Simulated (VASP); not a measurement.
Level of theory: PBE GGA, VASP's PBE PAW potentials (set 64) (plane waves; VASP 6.6.1).

VASP ran on this input.

POSCAR:
```
Ru
8.5711710
  0.1599979127  -0.2755382903   0.0000000000
  0.1572504610   0.2739520484   0.0000000000
  0.0000000000   0.0000000000   0.4999999852
Ru
2
direct
  0.3333330000   0.6666670000   0.2500000000
  0.6666670000   0.3333330000   0.7500000000
```

KPOINTS:
```
Regular mesh
0
Gamma
  14 14 8
0 0 0
```

INCAR:
```
SYSTEM = Ru
PREC = Accurate
ENCUT = 480
EDIFF = 1E-7
NELM = 100
ALGO = Normal
LREAL = .FALSE.
LASPH = .TRUE.
ISMEAR = 1
SIGMA = 0.1
GGA = PE
LMAXMIX = 4
LWAVE = .FALSE.
LCHARG = .FALSE.
ISIF = 2
```

POTCAR, in this order: Ru_pv (PBE.64 set). Program: vasp_std.

Output of the run:

OSZICAR:
```
       N       E                     dE             d eps       ncg     rms          rms(c)
DAV:   1     0.274309060745E+03    0.27431E+03   -0.17414E+04 18024   0.163E+03
DAV:   2    -0.134284634559E+02   -0.28774E+03   -0.28223E+03 19018   0.481E+02
DAV:   3    -0.197507091536E+02   -0.63222E+01   -0.61624E+01 18958   0.765E+01
DAV:   4    -0.198176574117E+02   -0.66948E-01   -0.66535E-01 22130   0.687E+00
DAV:   5    -0.198186659432E+02   -0.10085E-02   -0.10085E-02 19488   0.763E-01    0.173E+01
DAV:   6    -0.185524157264E+02    0.12663E+01   -0.34316E+00 18178   0.194E+01    0.448E+00
DAV:   7    -0.184690723016E+02    0.83343E-01   -0.26232E-01 18478   0.484E+00    0.108E+00
DAV:   8    -0.184608980956E+02    0.81742E-02   -0.68517E-03 18542   0.984E-01    0.199E-01
DAV:   9    -0.184608659994E+02    0.32096E-04   -0.53962E-04 23090   0.248E-01    0.483E-02
DAV:  10    -0.184608733285E+02   -0.73291E-05   -0.18861E-05 19696   0.451E-02    0.187E-02
DAV:  11    -0.184608787901E+02   -0.54616E-05   -0.13062E-06 19440   0.104E-02    0.263E-03
DAV:  12    -0.184608787242E+02    0.65917E-07   -0.44578E-08 10678   0.180E-03
   1 F= -.18460879E+02 E0= -.18460441E+02  d E =-.131392E-02
```

OUTCAR:
```
------------------------ aborting loop because EDIFF is reached ----------------------------------------
  FORCE on cell =-STRESS in cart. coord.  units (eV):
  Direction    XX          YY          ZZ          XY          YZ          ZX
  --------------------------------------------------------------------------------------
  Total        0.1828037      0.1807467      0.1816498      0.3234872      0.0000000      0.0000000
  in kB       10.6730022     10.5529039     10.6056285     18.8868112      0.0000000      0.0000000
  external PRESSURE =      10.6105115 kB  Pullay stress =       0.0000000 kB
  volume of cell :       27.44
      direct lattice vectors                 reciprocal lattice vectors
     1.371369470 -2.361685803  0.000000000     0.366704112 -0.210490818  0.000000000
     1.347820591  2.348089853  0.000000000     0.368827409  0.214168475  0.000000000
     0.000000000  0.000000000  4.285585373     0.000000000  0.000000000  0.233340352
 POSITION                                       TOTAL-FORCE (eV/Angst)
 -----------------------------------------------------------------------------------
      1.35567      0.77817      1.07140        -0.046925      0.001373     -0.000000
      1.36352     -0.79176      3.21419         0.046925     -0.001373      0.000000
 -----------------------------------------------------------------------------------
    total drift:                                0.000000     -0.000000      0.000000
  FREE ENERGIE OF THE ION-ELECTRON SYSTEM (eV)
  ---------------------------------------------------
  free  energy   TOTEN  =       -18.4608787242 eV

  energy  without entropy=      -18.4595648002  energy(sigma->0) =      -18.46044075
```
(Selected blocks of OUTCAR.)

The compound is Ru in the hcp structure. This cell was strained or had an atom moved on purpose.
